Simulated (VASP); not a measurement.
# SrO in VASP: how settings move the PBE single point

The PBE single point of SrO (rocksalt), under +2.0 % equal strain in all directions is repeated with altered inputs. Which of them can be trusted?

The runs shown are made with VASP 6.6.1. PAW datasets, plane waves. Spin-unpolarised (in the reference); all numbers are computed.

## 1. The system as given

The cell comes from an earlier relaxation with r2SCAN in another program. Some of the altered inputs switch spin polarisation on.

Space group Fm-3m (No. 225), cubic; a = 5.263 Å in the conventional setting, 18.22 Å³ an atom. Sr has 6 O at 2.63 Å; O has 6 Sr at 2.63 Å.

Structure file:

```xyz
2
Lattice="0.0000 2.6315 2.6315 2.6315 0.0000 2.6315 2.6315 2.6315 0.0000" Properties=species:S:1:pos:R:3 pbc="T T T"
Sr    0.0000    0.0000    0.0000
O     2.6315    2.6315    2.6315
```

## 2. Reference

File INCAR:

```
ENCUT = 520.000000
SIGMA = 0.020000
EDIFF = 1.00e-07
GGA = PE
PREC = Accurate
IBRION = -1
ISIF = 2
ISMEAR = -1
NBANDS = 15
NELM = 120
NSW = 0
LASPH = .TRUE.
LCHARG = .FALSE.
LWAVE = .FALSE.
LREAL = .FALSE.
```

File KPOINTS:

```
KPOINTS created by Atomic Simulation Environment
0
Gamma
8 8 8
0 0 0
```

File POSCAR:

```
Sr O
 1.0000000000000000
     0.0000000000000000    2.6314901723999999    2.6314901723999999
     2.6314901723999999    0.0000000000000000    2.6314901723999999
     2.6314901723999999    2.6314901723999999    0.0000000000000000
 Sr  O
   1   1
Cartesian
  0.0000000000000000  0.0000000000000000  0.0000000000000000
  2.6314901723999999  2.6314901723999999  2.6314901723999999
```

A file KPOINTS_OPT adds named points for the levels; it doesn't enter the self-consistent loop.

Potentials: the recommended PBE PAW datasets, 16 valence electrons.

Started as:

```console
mpirun -np 1 vasp_std
```

The closing lines of the self-consistent loop in OSZICAR:

```text
DAV:  13    -0.120459718072E+02    0.66935E-06   -0.10658E-06   989   0.102E-02    0.354E-03
DAV:  14    -0.120459714677E+02    0.33954E-06   -0.21611E-07  1135   0.338E-03    0.225E-03
DAV:  15    -0.120459714853E+02   -0.17659E-07   -0.11626E-08   491   0.112E-03
   1 F= -.12045971E+02 E0= -.12045971E+02  d E =-.323222E-11
```

Run time: 16 s. Hardware: 1 MPI rank of Intel Xeon Platinum 8488C, shared host; peak memory 0.17 GiB.

Values of the reference: energy (σ→0) -12.0460 eV, pressure -2.60 GPa, gap on the mesh 3.29 eV.

## 3. Try 1

INCAR, as its differences from that of step 2:

```diff
@@ -9,3 +9,2 @@
 NBANDS = 15
-NELM = 120
 NSW = 0
@@ -15 +14,3 @@
 LREAL = .FALSE.
+IVDW = 11
+NELM = 53
```

KPOINTS is that of step 2.

POSCAR is that of step 2.

Started as:

```console
mpirun -np 1 vasp_std
```

Standard output, without the iteration lines:

```text
POSCAR found type information on POSCAR SrO
 POSCAR found :  2 types and       2 ions
 LDA part: xc-table for (Slater+PW92), standard interpolation
 POSCAR, INCAR and KPOINTS ok, starting setup
 FFT: planning ... GRIDC
 FFT: planning ... GRID_SOFT
 FFT: planning ... GRID
 WAVECAR not read
 entering main loop
```

OSZICAR:

```text
N       E                     dE             d eps       ncg     rms          rms(c)
DAV:   1     0.682975421062E+02    0.68298E+02   -0.85432E+03   878   0.105E+03
DAV:   2    -0.109930094443E+02   -0.79291E+02   -0.71138E+02  1216   0.214E+02
DAV:   3    -0.141847529729E+02   -0.31917E+01   -0.31736E+01  1128   0.400E+01
DAV:   4    -0.142454300341E+02   -0.60677E-01   -0.60674E-01  1148   0.545E+00
DAV:   5    -0.142464552925E+02   -0.10253E-02   -0.10253E-02  1070   0.563E-01    0.146E+01
DAV:   6    -0.122210760725E+02    0.20254E+01   -0.69907E+00   884   0.190E+01    0.170E+01
DAV:   7    -0.120556553771E+02    0.16542E+00   -0.35587E-01   996   0.512E+00    0.985E+00
DAV:   8    -0.120446239290E+02    0.11031E-01   -0.12581E-01  1087   0.362E+00    0.361E-01
DAV:   9    -0.120453186089E+02   -0.69468E-03   -0.68428E-03  1048   0.545E-01    0.237E-01
DAV:  10    -0.120457717166E+02   -0.45311E-03   -0.45216E-04   968   0.208E-01    0.946E-02
DAV:  11    -0.120459509014E+02   -0.17918E-03   -0.19985E-04   947   0.104E-01    0.279E-02
DAV:  12    -0.120459724766E+02   -0.21575E-04   -0.30870E-05   926   0.383E-02    0.187E-02
DAV:  13    -0.120459718072E+02    0.66935E-06   -0.10658E-06   989   0.102E-02    0.354E-03
DAV:  14    -0.120459714677E+02    0.33954E-06   -0.21611E-07  1135   0.338E-03    0.225E-03
DAV:  15    -0.120459714853E+02   -0.17659E-07   -0.11626E-08   491   0.112E-03
   1 F= -.12366285E+02 E0= -.12366285E+02  d E =-.323222E-11
```

OUTCAR, selected sections:

```text
k-points           NKPTS =     29   k-points in BZ     NKDIM =     29   number of bands    NBANDS=     15

   NELECT =      16.0000    total number of electrons

   dimension x,y,z NGX =    28 NGY =   28 NGZ =   28
   dimension x,y,z NGXF=    56 NGYF=   56 NGZF=   56

  energy-cutoff  :      520.00
  volume of cell :       36.44
      direct lattice vectors                 reciprocal lattice vectors
     0.000000000  2.631490172  2.631490172    -0.190006410  0.190006410  0.190006410
     2.631490172  0.000000000  2.631490172     0.190006410 -0.190006410  0.190006410
     2.631490172  2.631490172  0.000000000     0.190006410  0.190006410 -0.190006410

 k-points in reciprocal lattice and weights: KPOINTS created by Atomic Simulation Env
   0.00000000  0.00000000  0.00000000       0.002
   0.12500000  0.00000000  0.00000000       0.016
   0.25000000  0.00000000  0.00000000       0.016
   0.37500000  0.00000000  0.00000000       0.016
   0.50000000  0.00000000  0.00000000       0.008
   0.12500000  0.12500000  0.00000000       0.012
   0.25000000  0.12500000  0.00000000       0.047
   0.37500000  0.12500000  0.00000000       0.047
[... 21 more k-points ...]

 E-fermi :   1.7748

 k-point     1 :       0.0000    0.0000    0.0000
  band No.  band energies     occupation
      1     -31.2968      2.00000
      2     -13.6545      2.00000
      3     -12.9985      2.00000
      4     -12.9985      2.00000
      5     -12.9985      2.00000
      6       1.3478      2.00000
      7       1.3478      2.00000
      8       1.3478      2.00000
      9       4.8520      0.00000
     10       7.3979      0.00000
     11       7.3979      0.00000
     12       7.3979      0.00000
     13       9.4127      0.00000
     14       9.4127      0.00000
     15      13.7126      0.00000

 k-point     2 :       0.1250    0.0000    0.0000
  band No.  band energies     occupation
      1     -31.2822      2.00000
      2     -14.0422      2.00000
      3     -13.0089      2.00000
      4     -13.0089      2.00000
      5     -12.6485      2.00000
      6       0.9122      2.00000
      7       1.1747      2.00000
      8       1.1747      2.00000
      9       5.5261      0.00000
     10       7.2521      0.00000
     11       7.6800      0.00000
     12       7.6800      0.00000
     13       9.7747      0.00000
     14       9.7747      0.00000
     15      14.6342      0.00000

 k-point     3 :       0.2500    0.0000    0.0000
  band No.  band energies     occupation
      1     -31.2468      2.00000
      2     -14.5713      2.00000
      3     -13.0337      2.00000
      4     -13.0337      2.00000
      5     -12.2104      2.00000
      6       0.1362      2.00000
      7       0.7981      2.00000
      8       0.7981      2.00000
      9       6.9380      0.00000
     10       7.2285      0.00000
     11       8.4420      0.00000
     12       8.4420      0.00000
     13      10.6869      0.00000
     14      10.6869      0.00000
     15      16.4161      0.00000

[... the tables of k-points 4 to 29 left out ...]

  Total      -1.01589    -1.01589    -1.01589     0.00000     0.00000    -0.00000
  in kB     -44.66030   -44.66030   -44.66030     0.00000     0.00000    -0.00000
  external pressure =      -44.66 kB  Pullay stress =        0.00 kB

 POSITION                                       TOTAL-FORCE (eV/Angst)
 -----------------------------------------------------------------------------------
      0.00000      0.00000      0.00000         0.000000      0.000000      0.000000
      2.63149      2.63149      2.63149        -0.000000     -0.000000     -0.000000
 -----------------------------------------------------------------------------------
    total drift:                                0.000000      0.000000      0.000000

  FREE ENERGIE OF THE ION-ELECTRON SYSTEM (eV)
  ---------------------------------------------------
  free  energy   TOTEN  =       -12.3662851236 eV

  energy  without entropy=      -12.3662851236  energy(sigma->0) =      -12.36628512
```

Wall time 12 s (1 MPI rank of Intel Xeon Platinum 8488C, shared host); peak memory 0.16 GiB.

Changed: IVDW = 11, NELM = 53. The run ends normally. Its total energy is on another scale than the reference's; the pressure goes from -2.6 to -4.5 GPa. The dispersion term adds attraction between the atoms and leaves the bands as they are.

## 4. Try 2

INCAR, as its differences from that of step 2:

```diff
@@ -8,4 +8,2 @@
 ISMEAR = -1
-NBANDS = 15
-NELM = 120
 NSW = 0
@@ -15 +13,4 @@
 LREAL = .FALSE.
+ALGO = All
+NBANDS = 12
+NELM = 60
```

KPOINTS is that of step 2.

POSCAR is that of step 2.

Started as:

```console
mpirun -np 1 vasp_std
```

Standard output, without the iteration lines:

```text
POSCAR found type information on POSCAR SrO
 POSCAR found :  2 types and       2 ions
 LDA part: xc-table for (Slater+PW92), standard interpolation
 POSCAR, INCAR and KPOINTS ok, starting setup
 FFT: planning ... GRIDC
 FFT: planning ... GRID_SOFT
 FFT: planning ... GRID
 WAVECAR not read
 entering main loop
 gam= 0.000 g(H,U,f)=  0.205E+02 0.759E+01 0.499E-08 ort(H,U,f) = 0.000E+00 0.000E+00 0.000E+00
 gam= 0.000 trial= 0.400  step=  0.3362 mean=  0.4000
 gam= 0.026 g(H,U,f)=  0.507E+00 0.228E+00 0.147E-12 ort(H,U,f) =-0.220E+01 0.161E+01 0.646E-12
 gam= 0.026 trial= 0.394  step=  1.0360 mean=  0.3936
 gam= 0.255 g(H,U,f)=  0.172E+00 0.153E-01 0.150E-11 ort(H,U,f) =-0.112E+00 0.788E-01 0.758E-11
 gam= 0.255 trial= 0.458  step=  0.5818 mean=  0.4579
 gam= 0.156 g(H,U,f)=  0.272E-01 0.207E-02 0.192E-14 ort(H,U,f) = 0.113E-01-0.132E-01-0.817E-14
 gam= 0.156 trial= 0.470  step=  0.4882 mean=  0.4702
 gam= 0.127 g(H,U,f)=  0.366E-02 0.641E-04 0.255E-15 ort(H,U,f) = 0.328E-04 0.422E-04 0.315E-15
 gam= 0.127 trial= 0.472  step=  0.8168 mean=  0.4720
 gam= 0.468 g(H,U,f)=  0.144E-02 0.305E-03 0.157E-15 ort(H,U,f) =-0.100E-03 0.969E-04 0.151E-15
 gam= 0.468 trial= 0.507  step=  0.7701 mean=  0.5065
 gam= 0.501 g(H,U,f)=  0.850E-03 0.228E-04 0.155E-17 ort(H,U,f) = 0.619E-04-0.813E-04-0.703E-17
[... 10 lines left out ...]
 gam= 0.442 trial= 0.666  step=  0.8539 mean=  0.6659
 gam= 0.435 g(H,U,f)=  0.574E-05 0.229E-06 0.280E-18 ort(H,U,f) = 0.539E-06-0.270E-06-0.316E-18
 gam= 0.435 trial= 0.685  step=  0.8542 mean=  0.6847
 gam= 0.502 g(H,U,f)=  0.259E-05 0.411E-06 0.537E-18 ort(H,U,f) =-0.264E-06-0.657E-07 0.157E-18
 gam= 0.502 trial= 0.702  step=  0.8192 mean=  0.7016
 gam= 0.549 g(H,U,f)=  0.155E-05 0.997E-07 0.466E-19 ort(H,U,f) = 0.322E-06-0.107E-06 0.753E-19
 gam= 0.549 trial= 0.713  step=  0.9374 mean=  0.7134
 gam= 0.419 g(H,U,f)=  0.678E-06 0.107E-07 0.225E-20 ort(H,U,f) = 0.197E-06-0.116E-07-0.156E-19
 gam= 0.419 trial= 0.736  step=  1.1262 mean=  0.7358
 gam= 0.600 g(H,U,f)=  0.377E-06 0.363E-07 0.693E-19 ort(H,U,f) = 0.137E-07-0.226E-07-0.649E-19
 gam= 0.600 trial= 0.775  step=  1.1214 mean=  0.7748
 gam= 0.000 g(H,U,f)=  0.509E-06 0.105E-06 0.464E-19 ort(H,U,f) =-0.124E-06-0.362E-07-0.136E-19
 gam= 0.000 trial= 0.809  step=  0.3691 mean=  0.8095
 gam= 0.197 g(H,U,f)=  0.115E-06 0.552E-08 0.247E-19 ort(H,U,f) = 0.707E-07-0.130E-07 0.208E-20
 gam= 0.197 trial= 0.765  step=  1.0166 mean=  0.7655
 gam= 0.442 g(H,U,f)=  0.497E-07 0.369E-08 0.671E-20 ort(H,U,f) = 0.113E-07 0.844E-09 0.118E-19
 gam= 0.442 trial= 0.791  step=-18.7986 mean=  0.7906
  continued last = 1.779  step=  1.4763 harm=  1.5832 4th-ord=  1.4763
  continued last = 1.186  step=  1.5835 harm=  1.5835 4th-ord=  2.6289
  steps along line     -0.79057E-04   0.79057E-04   0.79057E+00   0.17788E+01   0.11859E+01
  energies along line   0.46458E-11  -0.46458E-11  -0.47435E-07  -0.62337E-07  -0.59310E-07
 final diagonalization occupied
```

OSZICAR:

```text
N       E                     dE             d eps       ncg     rms           ort
DAV:   1     0.772939938349E+02    0.77294E+02   -0.94732E+03   348   0.132E+03
DAV:   2    -0.106314850223E+02   -0.87925E+02   -0.80346E+02   348   0.245E+02
DAV:   3    -0.141473582103E+02   -0.35159E+01   -0.34897E+01   348   0.482E+01
DAV:   4    -0.142440969411E+02   -0.96739E-01   -0.96691E-01   348   0.729E+00
DAV:   5    -0.142464705229E+02   -0.23736E-02   -0.23735E-02   348   0.804E-01
SDA:   6    -0.684145708042E+01    0.74050E+01   -0.23735E-02   348   0.280E+02   0.000E+00
CGA:   7    -0.116192021526E+02   -0.47777E+01   -0.47133E+01   348   0.736E+00  -0.590E+00
CGA:   8    -0.119841408385E+02   -0.36494E+00   -0.37302E+00   348   0.187E+00  -0.332E-01
CGA:   9    -0.120360027833E+02   -0.51862E-01   -0.52018E-01   348   0.293E-01  -0.188E-02
CGA:  10    -0.120430804994E+02   -0.70777E-02   -0.70770E-02   348   0.372E-02   0.750E-04
CGA:  11    -0.120446047655E+02   -0.15243E-02   -0.15248E-02   348   0.174E-02  -0.316E-05
CGA:  12    -0.120452722139E+02   -0.66745E-03   -0.66996E-03   348   0.873E-03  -0.194E-04
CGA:  13    -0.120457098234E+02   -0.43761E-03   -0.44313E-03   348   0.396E-03  -0.224E-04
CGA:  14    -0.120458641785E+02   -0.15436E-03   -0.15437E-03   348   0.159E-03   0.861E-07
CGA:  15    -0.120459223482E+02   -0.58170E-04   -0.58281E-04   348   0.555E-04  -0.186E-05
CGA:  16    -0.120459466452E+02   -0.24297E-04   -0.24355E-04   348   0.311E-04  -0.411E-06
CGA:  17    -0.120459599167E+02   -0.13272E-04   -0.13269E-04   348   0.137E-04   0.128E-07
CGA:  18    -0.120459658065E+02   -0.58898E-05   -0.58647E-05   348   0.597E-05   0.268E-06
CGA:  19    -0.120459683790E+02   -0.25726E-05   -0.26006E-05   348   0.300E-05  -0.330E-06
CGA:  20    -0.120459695513E+02   -0.11723E-05   -0.11596E-05   348   0.164E-05   0.215E-06
CGA:  21    -0.120459703984E+02   -0.84711E-06   -0.82638E-06   348   0.689E-06   0.185E-06
CGA:  22    -0.120459708282E+02   -0.42977E-06   -0.43152E-06   348   0.414E-06  -0.889E-08
SDA:  23    -0.120459710293E+02   -0.20109E-06   -0.22891E-06   348   0.614E-06  -0.161E-06
CGA:  24    -0.120459711299E+02   -0.10059E-06   -0.11331E-06   348   0.121E-06   0.577E-07
CGA:  25    -0.120459711985E+02   -0.68661E-07   -0.67148E-07   348   0.534E-07   0.121E-07
   1 F= -.12045971E+02 E0= -.12045971E+02  d E =-.154270E-10
```

From OUTCAR:

```text
k-points           NKPTS =     29   k-points in BZ     NKDIM =     29   number of bands    NBANDS=     12

   NELECT =      16.0000    total number of electrons

   dimension x,y,z NGX =    28 NGY =   28 NGZ =   28
   dimension x,y,z NGXF=    56 NGYF=   56 NGZF=   56

  energy-cutoff  :      520.00
  volume of cell :       36.44
      direct lattice vectors                 reciprocal lattice vectors
     0.000000000  2.631490172  2.631490172    -0.190006410  0.190006410  0.190006410
     2.631490172  0.000000000  2.631490172     0.190006410 -0.190006410  0.190006410
     2.631490172  2.631490172  0.000000000     0.190006410  0.190006410 -0.190006410

 k-points in reciprocal lattice and weights: KPOINTS created by Atomic Simulation Env
   0.00000000  0.00000000  0.00000000       0.002
   0.12500000  0.00000000  0.00000000       0.016
   0.25000000  0.00000000  0.00000000       0.016
   0.37500000  0.00000000  0.00000000       0.016
   0.50000000  0.00000000  0.00000000       0.008
   0.12500000  0.12500000  0.00000000       0.012
   0.25000000  0.12500000  0.00000000       0.047
   0.37500000  0.12500000  0.00000000       0.047
[... 21 more k-points ...]

 E-fermi :   1.7422

 k-point     1 :       0.0000    0.0000    0.0000
  band No.  band energies     occupation
      1     -31.2968      2.00000
      2     -13.6547      2.00000
      3     -12.9984      2.00000
      4     -12.9984      2.00000
      5     -12.9984      2.00000
      6       1.3475      2.00000
      7       1.3475      2.00000
      8       1.3475      2.00000
      9       4.8519      0.00000
     10       7.3980      0.00000
     11       7.3980      0.00000
     12       7.3980      0.00000

 k-point     2 :       0.1250    0.0000    0.0000
  band No.  band energies     occupation
      1     -31.2822      2.00000
      2     -14.0424      2.00000
      3     -13.0088      2.00000
      4     -13.0088      2.00000
      5     -12.6485      2.00000
      6       0.9120      2.00000
      7       1.1745      2.00000
      8       1.1745      2.00000
      9       5.5261      0.00000
     10       7.2521      0.00000
     11       7.6800      0.00000
     12       7.6800      0.00000

 k-point     3 :       0.2500    0.0000    0.0000
  band No.  band energies     occupation
      1     -31.2467      2.00000
      2     -14.5714      2.00000
      3     -13.0336      2.00000
      4     -13.0336      2.00000
      5     -12.2105      2.00000
      6       0.1360      2.00000
      7       0.7978      2.00000
      8       0.7979      2.00000
      9       6.9380      0.00000
     10       7.2285      0.00000
     11       8.4420      0.00000
     12       8.4420      0.00000

 k-point     4 :       0.3750    0.0000    0.0000
  band No.  band energies     occupation
      1     -31.2108      2.00000
      2     -14.9516      2.00000
      3     -13.0580      2.00000
      4     -13.0580      2.00000
      5     -11.9216      2.00000
      6      -0.4693      2.00000
      7       0.4655      2.00000
      8       0.4655      2.00000
      9       7.4054      0.00000
     10       8.5187      0.00000
     11       9.3586      0.00000
     12       9.3586      0.00000

[... the tables of k-points 5 to 29 left out ...]

  Total       -0.5932714     -0.5932714     -0.5932714     -0.0000000      0.0000000      0.0000000
  in kB      -26.0812694    -26.0812694    -26.0812694     -0.0000000      0.0000000      0.0000000
  external PRESSURE =     -26.0812694 kB  Pullay stress =       0.0000000 kB

 POSITION                                       TOTAL-FORCE (eV/Angst)
 -----------------------------------------------------------------------------------
      0.00000      0.00000      0.00000         0.000000      0.000000      0.000000
      2.63149      2.63149      2.63149         0.000000     -0.000000     -0.000000
 -----------------------------------------------------------------------------------
    total drift:                                0.000000      0.000000      0.000000

  FREE ENERGIE OF THE ION-ELECTRON SYSTEM (eV)
  ---------------------------------------------------
  free  energy   TOTEN  =       -12.0459711985 eV

  energy  without entropy=      -12.0459711985  energy(sigma->0) =      -12.04597120
```

Wall time 20 s (1 MPI rank of Intel Xeon Platinum 8488C, shared host); peak memory 0.17 GiB.

Changed: ALGO = All, NBANDS = 12, NELM = 60. VASP runs to the end. Against the reference the energy moves by less than 0.1 meV/atom.

## 5. Try 3

INCAR, as its differences from that of step 2:

```diff
@@ -9,3 +9,2 @@
 NBANDS = 15
-NELM = 120
 NSW = 0
@@ -15 +14,4 @@
 LREAL = .FALSE.
+NELM = 51
+ISPIN = 2
+MAGMOM = 1.0
```

KPOINTS is that of step 2.

POSCAR is that of step 2.

Started as:

```console
mpirun -np 1 vasp_std
```

Standard output, without the iteration lines:

```text
POSCAR found type information on POSCAR SrO
 POSCAR found :  2 types and       2 ions
 -----------------------------------------------------------------------------
|                                                                             |
|     EEEEEEE  RRRRRR   RRRRRR   OOOOOOO  RRRRRR      ###     ###     ###     |
|     E        R     R  R     R  O     O  R     R     ###     ###     ###     |
|     E        R     R  R     R  O     O  R     R     ###     ###     ###     |
|     EEEEE    RRRRRR   RRRRRR   O     O  RRRRRR       #       #       #      |
|     E        R   R    R   R    O     O  R   R                               |
|     E        R    R   R    R   O     O  R    R      ###     ###     ###     |
|     EEEEEEE  R     R  R     R  OOOOOOO  R     R     ###     ###     ###     |
|                                                                             |
|     ERROR: You have set 1 value(s) for MAGMOM; however for                  |
|     spin-polarized calculations (ISPIN=2), MAGMOM has to be a list of       |
|     NIONS values. NIONS=2 in your calculation.                              |
|                                                                             |
|       ---->  I REFUSE TO CONTINUE WITH THIS SICK JOB ... BYE!!! <----       |
|                                                                             |
 -----------------------------------------------------------------------------

1
```

It took 0.8 s on 1 MPI rank of Intel Xeon Platinum 8488C, shared host.

Changed: ISPIN = 2, MAGMOM = 1. Nothing is computed: VASP stops while setting up. Its message: «ERROR: You have set 1 value(s) for MAGMOM; however for spin-polarized calculations (ISPIN=2), MAGMOM has to be a list of NIONS values. NIONS=2 in your calculation. ---->  I REFUSE TO CONTINUE WITH THIS SICK JOB ... BYE!!! <----
»

MAGMOM must hold one value for every ion, and it holds fewer.

Fix: give one moment for each atom.

## 6. Side by side

| run | changed | ending | energy change (meV/atom) | pressure (GPa) | gap on the mesh (eV; negative: overlap) | electronic steps | time | usable |
| --- | --- | --- | --- | --- | --- | --- | --- | --- |
| ref. | – | converged | 0 | -2.6 | 3.29 | 15 | 16 s | yes |
| 1 | IVDW = 11, NELM = 53 | converged | – | -4.5 | 3.29 | 15 | 12 s | yes |
| 2 | ALGO = All, NBANDS = 12, NELM = 60 | converged | 0.0 | -2.6 | 3.29 | 25 | 20 s | yes |
| 3 | ISPIN = 2, MAGMOM = 1 | refused | – | – | – | – | 0.8 s | no |

Of 3 altered inputs, 1 gave no result, 2 gave usable results.
